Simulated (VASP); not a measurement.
# ScPd3 (Pm-3m) in VASP: single point with r2SCAN

Aim: the single point of ScPd3 with r2SCAN.

Everything below comes from runs of VASP 6.6.1. Logs are shortened: lines on timing, memory, paths and dates and some standing lists are left out, and cuts for length are marked.

**1. The cell of the first run**

The structure is cubic, space group Pm-3m (No. 221). Conventional cell: a = 3.969 Å, b = 3.969 Å, c = 3.969 Å, α = 90.00°, β = 90.00°, γ = 90.00°. Within 3.7 Å of Sc (site symmetry m-3m) lie 12 Pd at 2.81 Å. Pd (site symmetry 4/mmm) has 4 Sc at 2.81 Å and 8 Pd at 2.81 Å within 3.7 Å.

**2. Single point, r2SCAN**

The input, POSCAR:

```
ScPd3
1.0
    3.9690020693      0.0000000000      0.0000000000
    0.0000000000      3.9690020693      0.0000000000
    0.0000000000      0.0000000000      3.9690020693
Sc Pd
1 3
Direct
    0.0000000000      0.0000000000      0.0000000000
    0.0000000000      0.5000000000      0.5000000000
    0.5000000000      0.5000000000      0.0000000000
    0.5000000000      0.0000000000      0.5000000000
```

The input, INCAR.step1:

```
ALGO = Normal
EDIFF = 1E-4
ENCUT = 520
GGA = PE
ISMEAR = 0
LASPH = True
LCHARG = False
LREAL = False
LWAVE = True
NBANDS = 28
NELM = 80
PREC = Accurate
SIGMA = 0.05
```

The input, INCAR.step2:

```
ALGO = Normal
EDIFF = 1E-7
ENCUT = 520
ISIF = 2
ISMEAR = 0
ISTART = 1
LASPH = True
LCHARG = False
LMIXTAU = True
LREAL = False
LWAVE = False
METAGGA = R2SCAN
NBANDS = 28
NELM = 80
PREC = Accurate
SIGMA = 0.05
```

The input, KPOINTS:

```
k-points
0
Gamma
  8 8 8
```

Potentials or basis: VASP PAW PBE potentials, release 64 (Sc_sv, Pd).

Started as:

```bash
> cat potpaw_PBE.64/Sc_sv/POTCAR potpaw_PBE.64/Pd/POTCAR > POTCAR
> cp INCAR.step1 INCAR
> mpirun -np 1 vasp_std > vasp.out
> cp INCAR.step2 INCAR
> mpirun -np 1 vasp_std > vasp.out
```

OUTCAR:

```text
EDIFF = 1E-7
   ENCUT = 520
   ISIF = 2
   ISMEAR = 0
   ISTART = 1
   LASPH = True
   LREAL = False
   METAGGA = R2SCAN
   NELM = 80
   PREC = Accurate

 ion  position               nearest neighbor table
   1  0.000  0.000  0.000-   2 2.81   3 2.81   4 2.81   2 2.81   4 2.81   2 2.81   3 2.81   2 2.81
                             3 2.81   4 2.81   4 2.81   3 2.81
   2  0.000  0.500  0.500-   1 2.81   3 2.81   4 2.81   1 2.81   3 2.81   1 2.81   4 2.81   1 2.81
                             3 2.81   4 2.81   3 2.81   4 2.81
   3  0.500  0.500  0.000-   1 2.81   2 2.81   4 2.81   2 2.81   4 2.81   1 2.81   4 2.81   4 2.81
                             1 2.81   2 2.81   2 2.81   1 2.81
   4  0.500  0.000  0.500-   1 2.81   2 2.81   3 2.81   1 2.81   3 2.81   2 2.81   3 2.81   3 2.81
                             1 2.81   2 2.81   1 2.81   2 2.81

  LATTYP: Found a simple cubic cell.
 ALAT       =     3.9690020693

  Lattice vectors:

 A1 = (   3.9690020693,   0.0000000000,   0.0000000000)
 A2 = (   0.0000000000,   3.9690020693,   0.0000000000)
 A3 = (   0.0000000000,   0.0000000000,   3.9690020693)

Analysis of symmetry for initial positions (statically):
=====================================================================
 Subroutine PRICEL returns:
 Original cell was already a primitive cell.

 Routine SETGRP: Setting up the symmetry group for a
 simple cubic supercell.

 Subroutine GETGRP returns: Found 48 space group operations
 (whereof 48 operations were pure point group operations)
 out of a pool of 48 trial point group operations.

The static configuration has the point symmetry O_h .

Analysis of symmetry for dynamics (positions and initial velocities):
=====================================================================
 Subroutine PRICEL returns:
 Original cell was already a primitive cell.

 Routine SETGRP: Setting up the symmetry group for a
 simple cubic supercell.

 Subroutine GETGRP returns: Found 48 space group operations
 (whereof 48 operations were pure point group operations)
 out of a pool of 48 trial point group operations.

The dynamic configuration has the point symmetry O_h .

 Subroutine INISYM returns: Found 48 space group operations
 (whereof 48 operations are pure point group operations),
 and found     1 'primitive' translations

----------------------------------------------------------------------------------------

                                     Primitive cell

  volume of cell :      62.5236

  direct lattice vectors                    reciprocal lattice vectors
     3.969002069  0.000000000  0.000000000     0.251952502  0.000000000  0.000000000
     0.000000000  3.969002069  0.000000000     0.000000000  0.251952502  0.000000000
     0.000000000  0.000000000  3.969002069     0.000000000  0.000000000  0.251952502

  length of vectors
     3.969002069  3.969002069  3.969002069     0.251952502  0.251952502  0.251952502

  position of ions in fractional coordinates (direct lattice)
     0.000000000  0.000000000  0.000000000
     0.000000000  0.500000000  0.500000000
     0.500000000  0.500000000  0.000000000
     0.500000000  0.000000000  0.500000000

  ion indices of the primitive-cell ions
   primitive index   ion index
                 1           1
                 2           2
                 3           3
                 4           4

----------------------------------------------------------------------------------------

 KPOINTS: k-points

Automatic generation of k-mesh.
 Grid dimensions read from file:
 generate k-points for:    8    8    8

 Generating k-lattice:

  Cartesian coordinates                     Fractional coordinates (reciprocal lattice)
     0.031494063  0.000000000  0.000000000     0.125000000  0.000000000  0.000000000
     0.000000000  0.031494063  0.000000000     0.000000000  0.125000000  0.000000000
     0.000000000  0.000000000  0.031494063     0.000000000  0.000000000  0.125000000

  Length of vectors
     0.031494063  0.031494063  0.031494063

  Shift w.r.t. Gamma in fractional coordinates (k-lattice)
     0.000000000  0.000000000  0.000000000

 Subroutine IBZKPT returns following result:
 ===========================================

 Found     35 irreducible k-points:

 Following reciprocal coordinates:
            Coordinates               Weight
  0.000000  0.000000  0.000000      1.000000
  0.125000  0.000000  0.000000      6.000000
  0.250000  0.000000  0.000000      6.000000
  0.375000  0.000000  0.000000      6.000000
  0.500000  0.000000  0.000000      3.000000
  0.125000  0.125000  0.000000     12.000000
[... 16 lines left out ...]
  0.375000  0.375000  0.125000     24.000000
  0.500000  0.375000  0.125000     24.000000
 [... further k-points ...]
   k-points           NKPTS =     35   k-points in BZ     NKDIM =     35   number of bands    NBANDS=     28
   number of dos      NEDOS =    301   number of ions     NIONS =      4
   total plane-waves  NPLWV =  27000
   dimension x,y,z NGX =    30 NGY =   30 NGZ =   30
   dimension x,y,z NGXF=    60 NGYF=   60 NGZF=   60
   ions per type =               1   3
   NGX,Y,Z   is equivalent  to a cutoff of  12.57, 12.57, 12.57 a.u.
   NGXF,Y,Z  is equivalent  to a cutoff of  25.13, 25.13, 25.13 a.u.
 SYSTEM =  unknown system
   PREC   = accura    normal or accurate (medium, high low for compatibility)
   ISTART =      1    job   : 0-new  1-cont  2-samecut
   ICHARG =      0    charge: 1-file 2-atom 10-const
   ISPIN  =      1    spin polarized calculation?
   LNONCOLLINEAR =      F non collinear calculations
   LSORBIT =      F    spin-orbit coupling
   LASPH  =      T    aspherical Exc in radial PAW
   ENCUT  =  520.0 eV  38.22 Ry    6.18 a.u.   7.38  7.38  7.38*2*pi/ulx,y,z
   NELM   =     80;   NELMIN=  2; NELMDL=  0     # of ELM steps
   EDIFF  = 0.1E-06   stopping-criterion for ELM
   LREAL  =      F    real-space projection
   EDIFFG = 0.1E-05   stopping-criterion for IOM
   NSW    =      0    number of steps for IOM
   IBRION =     -1    ionic relax: 0-MD 1-quasi-New 2-CG
   NFREE  =      0    steps in history (QN), initial steepest desc. (CG)
   ISIF   =      2    stress and relaxation
   ISYM   =      2    0-nonsym 1-usesym 2-fastsym
   POTIM  = 0.5000    time-step for ionic-motion
   TEBEG  =    0.0;   TEEND  =   0.0 temperature during run
   PSTRESS=    0.0 pullay stress
   NELECT =      41.0000    total number of electrons
   NUPDOWN=      -1.0000    fix difference up-down
   EMIN   =  10.00;   EMAX   =-10.00  energy-range for DOS
   EFERMI =   0.00;   METHOD = LEGACY
   ISMEAR =     0;   SIGMA  =   0.05  broadening in eV -4-tet -1-fermi 0-gaus
   EFERMI_NEDOS =   21; number of points for ismear=-14 and -15
   IALGO  =     38    algorithm
   IMIX   =      4    mixing-type and parameters
     AMIX     =   0.40;   BMIX     =  1.00
     AMIX_MAG =   1.60;   BMIX_MAG =  1.00
  volume/ion in A,a.u.               =      15.63       105.48
  Fermi-wavevector in a.u.,A,eV,Ry     =   1.422290  2.687738 27.523342  2.022909
  Thomas-Fermi vector in A             =   2.543009
   LORBIT       =      0    0 simple, 1 ext, 2 COOP (PROOUT), +10 PAW based schemes
   METAGGA = R2SCAN    functional components
   LHFCALC =     F    Hartree Fock is set to
   AEXX    =    0.0000 exact exchange contribution
   IVDW    =     0    specifies the selected vdW correction
   LEPSILON=     F    determine dielectric tensor
   LRPA    =     F    only Hartree local field effects (RPA)
 non-spin polarized calculation
 Gauss-broadening in eV      SIGMA  =   0.05
  energy-cutoff  :      520.00
  volume of cell :       62.52
 maximum number of plane-waves:      1743
 NGX is ok and might be reduce to    30
   NGX = 15   NGY = 15   NGZ = 15

 number of electron      40.9999993 magnetization

 Free energy of the ion-electron system (eV)
  ---------------------------------------------------
  ext. energy  EPLUGINS =         0.00000000
  ---------------------------------------------------
  free energy    TOTEN  =       -83.72249728 eV

  energy without entropy =      -83.72007470  energy(sigma->0) =      -83.72128599

 E-fermi :   8.4246     XC(G=0): -13.5457

 val. band max:        8.3785939969   @ k =   0.2500   0.1250   0.0000
 cond. band min:       8.4382359602   @ k =   0.1250   0.1250   0.1250
 fundamental gap:      0.0596419632
 Fermi energy:         8.4245507066

 k-point     1 :       0.0000    0.0000    0.0000
  band No.  band energies     occupation
      1     -42.9304      2.00000
      2     -20.5923      2.00000
      3     -20.5923      2.00000
      4     -20.5923      2.00000
      5       1.5559      2.00000
      6       3.3464      2.00000
[... 20 lines left out ...]
     27      12.6250      0.00000
     28      12.6250      0.00000

 k-point     2 :       0.1250    0.0000    0.0000
  band No.  band energies     occupation
      1     -42.9299      2.00000
      2     -20.5988      2.00000
      3     -20.5930      2.00000
      4     -20.5930      2.00000
      5       1.7483      2.00000
      6       3.4508      2.00000
[... 20 lines left out ...]
     27      13.4126      0.00000
     28      13.4126      0.00000

 k-point     3 :       0.2500    0.0000    0.0000
  band No.  band energies     occupation
      1     -42.9290      2.00000
      2     -20.6145      2.00000
      3     -20.5948      2.00000
      4     -20.5948      2.00000
      5       2.2949      2.00000
      6       3.7022      2.00000
[... 20 lines left out ...]
     27      14.7677      0.00000
     28      14.7677      0.00000

 k-point     4 :       0.3750    0.0000    0.0000
  band No.  band energies     occupation
      1     -42.9280      2.00000
      2     -20.6301      2.00000
      3     -20.5966      2.00000
      4     -20.5966      2.00000
      5       3.0569      2.00000
      6       3.9292      2.00000
[... 578 lines left out ...]
     27      14.9111      0.00000
     28      14.9790      0.00000

 k-point    23 :       0.3750    0.3750    0.1250
  band No.  band energies     occupation
      1     -42.9266      2.00000
      2     -20.6244      2.00000
      3     -20.6206      2.00000
      4     -20.6029      2.00000
      5       3.9238      2.00000
      6       4.3496      2.00000
[... 20 lines left out ...]
     27      13.5862      0.00000
     28      14.6140      0.00000

 k-point    24 :       0.5000    0.3750    0.1250
  band No.  band energies     occupation
      1     -42.9263      2.00000
      2     -20.6266      2.00000
      3     -20.6214      2.00000
      4     -20.6034      2.00000
      5       4.1774      2.00000
      6       4.3176      2.00000
[... 20 lines left out ...]
     27      13.8136      0.00000
     28      13.9379      0.00000

 [... further k-points ...]
[... 5 lines left out ...]
  --------------------------------------------------------------------------------------
  -------------------------------------------------------------------------------------
  Total        0.5147949      0.5147949      0.5147949      0.0000000      0.0000000     -0.0000000
  in kB       13.1917025     13.1917025     13.1917025      0.0000000      0.0000000     -0.0000000
  external PRESSURE =      13.1917025 kB  Pullay stress =       0.0000000 kB

 VOLUME and BASIS-vectors are now :
 -----------------------------------------------------------------------------
  energy-cutoff  :      520.00
  volume of cell :       62.52
      direct lattice vectors                 reciprocal lattice vectors
     3.969002069  0.000000000  0.000000000     0.251952502  0.000000000  0.000000000
     0.000000000  3.969002069  0.000000000     0.000000000  0.251952502  0.000000000
     0.000000000  0.000000000  3.969002069     0.000000000  0.000000000  0.251952502

 POSITION                                       TOTAL-FORCE (eV/Angst)
 -----------------------------------------------------------------------------------
      0.00000      0.00000      0.00000         0.000000      0.000000      0.000000
      0.00000      1.98450      1.98450         0.000000      0.000000      0.000000
      1.98450      1.98450      0.00000         0.000000      0.000000      0.000000
      1.98450      0.00000      1.98450         0.000000      0.000000      0.000000
 -----------------------------------------------------------------------------------
    total drift:                                0.000000      0.000000     -0.000000

  FREE ENERGIE OF THE ION-ELECTRON SYSTEM (eV)
  ---------------------------------------------------
  free  energy   TOTEN  =       -83.7224972807 eV

  energy  without entropy=      -83.7200747019  energy(sigma->0) =      -83.72128599
```

It took 5.7 min on 1 thread of AMD EPYC 7R13, shared host; peak memory 0.17 GiB.

Results:

```
Free energy : -83.7225 eV
Pressure    : 1.3 GPa
```

Levels at points of the mesh, in eV from the Fermi level:
```csv
k point,band 16,band 17,band 18,band 19,band 20,band 21,band 22,band 23,band 24,band 25
"(0.00, 0.00, 0.00)",-0.97,-0.31,0.17,0.17,0.17,3.21,3.21,3.59,3.59,3.59
"(0.50, 0.00, 0.00)",-1.69,-1.69,-1.57,-1.52,-0.81,0.17,1.97,1.97,2.58,3.13
"(0.50, 0.50, 0.00)",-2.11,-1.96,-1.96,-1.56,-1.32,-0.63,2.26,2.26,2.45,2.45
"(0.50, 0.50, 0.50)",-1.94,-0.19,-0.19,-0.19,1.17,1.22,1.22,1.22,2.71,2.71
```

Caveat: the PAW data sets were made with another functional, which shifts forces and pressure a little.
